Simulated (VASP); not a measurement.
```
BiVO4
1.0
   -2.56771     2.56771     5.81114
    2.56771    -2.56771     5.81114
    2.56771     2.56771    -5.81114
V Bi O
2 2 8
Direct
  0.49209   0.49660   0.99399
  0.25292   0.74854   0.50041
  0.00164   0.99845   0.00034
  0.74497   0.24787   0.49289
  0.17161   0.56621   0.89416
  0.31544   0.92409   0.89409
  0.67334   0.27886   0.10972
  0.02849   0.42862   0.11096
  0.58396   0.68580   0.61251
  0.43982   0.32876   0.60943
  0.08099   0.97332   0.39465
  0.71472   0.82288   0.38685
```

These are PBE GGA, VASP's PBE PAW potentials (set 64) (plane waves; VASP 6.6.1) values and carry that method's errors. Numerical set-up: 400 eV cut-off, 4×4×4 Γ-centred mesh shifted by (0.5, 0.5, 0.5), Gaussian smearing of 0.010 eV, potentials V_sv Bi_d O.

At this cut-off the stress carries a Pulay error, which pulls relaxed volumes low.

**Question.** The ions are relaxed. Give the cell that the relaxation ends in.

**Answer.** 
```
BiVO4
1.0
   -2.56771     2.56771     5.81114
    2.56771    -2.56771     5.81114
    2.56771     2.56771    -5.81114
V Bi O
2 2 8
Cartesian
  2.56405   2.56541  -0.00912
  2.56965   0.00293   2.91405
  2.56460   2.56914   5.80744
  0.00210   2.56693   2.90866
  3.29186   1.28098  -0.92626
  3.85172   0.71408   1.98799
 -0.72823   1.28023   4.88145
  1.29717  -0.72405   1.99094
  1.84076   1.29296   3.82478
  1.28860   1.84923   0.92122
  3.29191  -1.27352   3.84259
  1.27525   0.71424   6.72308
```
Space group P-1 (2), at a tolerance of 0.03 Å.

**Question.** How much energy does the relaxation gain?

**Answer.** The energy (σ→0) changes by -3.8 meV/atom, in 12 ionic steps.

```
step  E(σ→0) (eV)  max force (eV/Å)  pressure (GPa)  volume (Å³)
----  -----------  ----------------  --------------  -----------
1        -89.0916             1.275           -1.60       153.25
2        -89.0620             1.764           -1.82       153.25
3        -89.1209             0.228           -1.80       153.25
4        -89.1296             0.151           -1.90       153.25
5        -89.1320             0.350           -1.98       153.25
6        -89.1356             0.083           -2.00       153.25
7        -89.1356             0.081           -2.00       153.25
8        -89.1362             0.061           -1.98       153.25
9        -89.1362             0.066           -1.98       153.25
10       -89.1367             0.050           -1.97       153.25
11       -89.1369             0.069           -1.98       153.25
12       -89.1372             0.028           -1.98       153.25
```

The structure comes from a computed database's VBiO4 entry; how it stands against other phases isn't given here. In the starting cell atoms are displaced from their ideal sites. This run relaxes the ions in a fixed cell. The k-mesh is coarse (spacing up to 0.43 per Å, 2π included), so the numbers may not be converged in it. The run is one of a series of settings (EDIFFG = -0.03, IBRION = 2, NSW = 50 against the base run), some of them coarse on purpose. The run is not spin-polarised, so no magnetic state was tried.
